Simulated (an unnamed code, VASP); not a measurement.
# ScBr3 in two plane-wave programs, part 2 of 2

Wanted: the spread between two codes on one cell, functional and k mesh. The cell is generated by rule, not measured, and may not be a known phase. The cell is taken from a series of runs on this material, whose earlier steps may have relaxed, scaled, displaced or heated it; both programs get it as it stands.

VASP 6.6.1 and the unnamed code.

So far: Set-up; VASP: relaxation of cell and atoms, PBE, pair 1; the unnamed code: relaxation of cell and atoms, PBE, pair 1; Differences.

## 5. The unnamed code: relaxation of cell and atoms, PBE, pair 2

Level of this step: the unnamed code beside VASP: Kohn-Sham DFT, plane waves, PBE (unnamed code).

The relaxed volume is the usual yardstick between codes: in a stiff, nearly cubic crystal its relative difference is about their pressure difference at one cell divided by the bulk modulus. This pair takes another cell of the material, with 8 atoms against 4 for the pair before.

The cell is taken from a series of runs on this material, whose earlier steps may have relaxed, scaled, displaced or heated it; both programs get it as it stands.

File input.yaml:

```yaml
crystal:
  lattice:
    - [7.2421210758, 0.0, 0.0]
    - [0.0, 7.2421210758, 0.0]
    - [0.0, 0.0, 5.3070436023]
  atoms:
    - { symbol: Sc, position: [0.5, 0.5, 0.0] }
    - { symbol: Sc, position: [0.0, 0.0, 0.0] }
    - { symbol: Br, position: [0.5, 0.5, 0.5] }
    - { symbol: Br, position: [0.0, 0.0, 0.5] }
    - { symbol: Br, position: [0.178842292, 0.321157708, 0.0] }
    - { symbol: Br, position: [0.821157708, 0.678842292, 0.0] }
    - { symbol: Br, position: [0.678842292, 0.178842292, 0.0] }
    - { symbol: Br, position: [0.321157708, 0.821157708, 0.0] }
kpoints:
  mp_grid: { grid: [4, 4, 6] }
hamiltonian:
  xc: pbe
scf:
  occupations: { method: fixed }
output:
  forces: true
  stress: true
  eigenvalues: true
relax:
  adjacent_minimum: "off"
  f_tol: 0.001
  max_steps: 60
  cell: { stress_tol: 0.01 }
```

Launch:

```
$ dft run input.yaml --threads 4 --pin off --max-ram 7168MiB --backend cpu --events-out ev --progress --plain --runs-dir out
```

Numbers of over 12 decimals in the logs are rounded to 6 here.

Log:

```text
[...]
Crystal: 8 atoms, lattice volume = 278.346 Å³
Basis set: ecut = 420 eV, 5385 PW (Γ), exchange–correlation on 100×100×72 points (8 copies of the dense FFT grid, shifted against one another)
Bands: 40, of which v1, the nominal top of the filled ones, is band 32 counted from 1 (31 counted from 0)
Symmetry: 16 space group operations
[...]
k-points: 24 of 96
[...]
- [0.0, 7.2421210758, 0.0]
    - [0.0, 0.0, 5.3070436023]
  atoms:
    - { symbol: Sc, position: [0.5, 0.5, 0.0] }
    - { symbol: Sc, position: [0.0, 0.0, 0.0] }
    - { symbol: Br, position: [0.5, 0.5, 0.5] }
    - { symbol: Br, position: [0.0, 0.0, 0.5] }
    - { symbol: Br, position: [0.178842, 0.321157708, 0.0] }
    - { symbol: Br, position: [0.821158, 0.678842292, 0.0] }
    - { symbol: Br, position: [0.678842292, 0.178842, 0.0] }
    - { symbol: Br, position: [0.321157708, 0.821158, 0.0] }
[key lines of the parts left out:]
SCF converged after 8 iterations
Free energy (F): -20983.560176 eV
Fermi energy:    1.670026 eV
P = ⅓ Tr σ = 0.0016 GPa (0.016 kbar)
```

Wall time 8.9 s (4 threads of Arm Neoverse V2, shared host).

## 6. VASP: relaxation of cell and atoms, PBE, pair 2

The same cell, functional and mesh now go to VASP, with its own data sets.

File INCAR:

```
SYSTEM = ScBr3
PREC = Accurate
ENCUT = 500
EDIFF = 1E-07
NELM = 120
ISMEAR = 0
SIGMA = 0.01
LREAL = .FALSE.
ALGO = Normal
GGA = PE
NBANDS = 40
LASPH = .TRUE.
LORBIT = 11
LWAVE = .FALSE.
LCHARG = .FALSE.
ISIF = 3
IBRION = 2
NSW = 80
EDIFFG = -0.005
GGA_COMPAT = .FALSE.
NELMIN = 4
EFERMI = MIDGAP
KPAR = 2
```

File POSCAR:

```
ScBr3
1.0
    7.2421210000      0.0000000000      0.0000000000
    0.0000000000      7.2421210000      0.0000000000
    0.0000000000      0.0000000000      5.3070440000
Sc Br
2 6
Direct
    0.5000000690      0.5000000690      0.0000000000
    0.0000000000      0.0000000000      0.0000000000
    0.5000000690      0.5000000690      0.5000000000
    0.0000000000      0.0000000000      0.5000000000
    0.1788423585      0.3211577106      0.0000000000
    0.8211577796      0.6788422894      0.0000000000
    0.6788422894      0.1788423585      0.0000000000
    0.3211577106      0.8211577796      0.0000000000
```

File KPOINTS:

```
Automatic mesh
0
Gamma
4 4 6
0 0 0
```

The projector-augmented-wave data sets are Sc_sv and Br (PBE family, release 64).

Launch:

```
$ mpirun -np 2 vasp_std
```

Log:

```text
[banner, memory and clock lines left out]
running    2 mpi-ranks, on    1 nodes
[...]
LDA part: xc-table for (Slater+PW92), standard interpolation
 POSCAR, INCAR and KPOINTS ok, starting setup
[...]
entering main loop
       N       E                     dE             d eps       ncg     rms          rms(c)
DAV:   1     0.804149735731E+03    0.80415E+03   -0.25125E+04  2000   0.136E+03
DAV:   2     0.981996442782E+02   -0.70595E+03   -0.69016E+03  2192   0.426E+02
DAV:   3    -0.316973446693E+02   -0.12990E+03   -0.12235E+03  3176   0.161E+02
DAV:   4    -0.399410885773E+02   -0.82437E+01   -0.81959E+01  2936   0.418E+01
[...]
DAV:  15    -0.351715852792E+02   -0.45223E-06   -0.77453E-07  2584   0.846E-03    0.138E-03
DAV:  16    -0.351715850698E+02    0.20941E-06   -0.29523E-07  1824   0.398E-03    0.763E-04
DAV:  17    -0.351715850426E+02    0.27220E-07   -0.66576E-08  1440   0.384E-03
   1 F= -.35171585E+02 E0= -.35171585E+02  d E =-.351716E+02
[...]
N       E                     dE             d eps       ncg     rms          rms(c)
DAV:   1    -0.351737328029E+02   -0.21477E-02   -0.57682E-02  2568   0.175E+00    0.278E-01
DAV:   2    -0.351721299050E+02    0.16029E-02   -0.33936E-03  2872   0.506E-01    0.102E-01
DAV:   3    -0.351717433739E+02    0.38653E-03   -0.11374E-03  2408   0.146E-01    0.365E-02
DAV:   4    -0.351717268042E+02    0.16570E-04   -0.69662E-05  3040   0.736E-02    0.274E-02
DAV:   5    -0.351717202924E+02    0.65118E-05   -0.40903E-06  2648   0.137E-02    0.394E-03
DAV:   6    -0.351717196196E+02    0.67281E-06   -0.20037E-06  2352   0.594E-03    0.152E-03
DAV:   7    -0.351717196554E+02   -0.35874E-07   -0.79798E-08  1328   0.273E-03
   2 F= -.35171720E+02 E0= -.35171720E+02  d E =-.134613E-03
 trial-energy change:   -0.000135  1 .order   -0.000137   -0.000317    0.000043
 step:   0.8761(harm=  0.8804)  dis= 0.00024  next Energy=   -35.171722 (dE=-0.137E-03)
 reached required accuracy - stopping structural energy minimisation
```

From OUTCAR (step 6):

```text
  Total       -0.0216977     -0.0216977     -0.0151047      0.0000000      0.0000000     -0.0000000
  in kB       -0.1246011     -0.1246011     -0.0867402      0.0000000      0.0000000     -0.0000000
  external PRESSURE =      -0.1119808 kB  Pullay stress =       0.0000000 kB

 POSITION                                       TOTAL-FORCE (eV/Angst)
 -----------------------------------------------------------------------------------
      3.62387      3.62387     -0.00000        -0.000000      0.000000      0.000000
      0.00000      0.00000      0.00000         0.000000      0.000000      0.000000
      3.62387      3.62387      2.65564         0.000000      0.000000      0.000000
      0.00000      0.00000      2.65564        -0.000000      0.000000      0.000000
      1.29593      2.32794     -0.00000        -0.001178      0.001178      0.000000
      5.95181      4.91979      5.31127         0.001178     -0.001178     -0.000000
      4.91979      1.29593     -0.00000        -0.001178     -0.001178      0.000000
      2.32794      5.95181     -0.00000         0.001178      0.001178     -0.000000
 -----------------------------------------------------------------------------------
    total drift:                               -0.001743     -0.001404      0.000000

  FREE ENERGIE OF THE ION-ELECTRON SYSTEM (eV)
  ---------------------------------------------------
  free  energy   TOTEN  =       -35.1717196554 eV

  energy  without entropy=      -35.1717196554  energy(sigma->0) =      -35.17171966

[... 1 part as in an earlier step ...]

[... 3 further parts left out ...]
[key lines of the parts left out:]
E-fermi :   0.2699
```

The run keeps the 16 symmetry operations of its start, so it cannot find a distortion of lower symmetry.

## 7. Differences

Both answers:

| quantity | unnamed code | VASP | difference |
| --- | --- | --- | --- |
| volume (Å³) | 278.35 | 279.00 | -0.23 % |
| edge a after relaxation, in the typed setting (Å) | 7.242 | 7.248 | -0.08 % |
| edge c after relaxation, in the typed setting (Å) | 5.307 | 5.311 | -0.08 % |

## 8. Summary of results

```yaml
difference_in_volume_relaxation_of_cell_and_atoms_pbe_pair_1: -0.24 %
difference_in_volume_relaxation_of_cell_and_atoms_pbe_pair_2: -0.23 %
```

What this shows: The difference in volume is -0.24 % (relaxation of cell and atoms, PBE, pair 1), within the 1.2 % picked in this series as the mark of a large difference, as far as the stopping tolerances let one tell. 1 further pair of this series is not shown here. How closely two codes agree says nothing of how well the functional describes the real material.

[Lines on the potential files, build, host, timing and source positions are cut from VASP's logs without a mark.]

[Logs are printed without paths, hosts, clocks, repeated set-up lines and the standing remarks that a program may print on its own settings, such as how far it seeks lower states.]

[Hosts, paths, dates, database ids (printed as entryN), source tags and the programs' standing remarks are cut or masked in the printed files.]

[VASP runs that did not converge can be left out without a line of their own.]
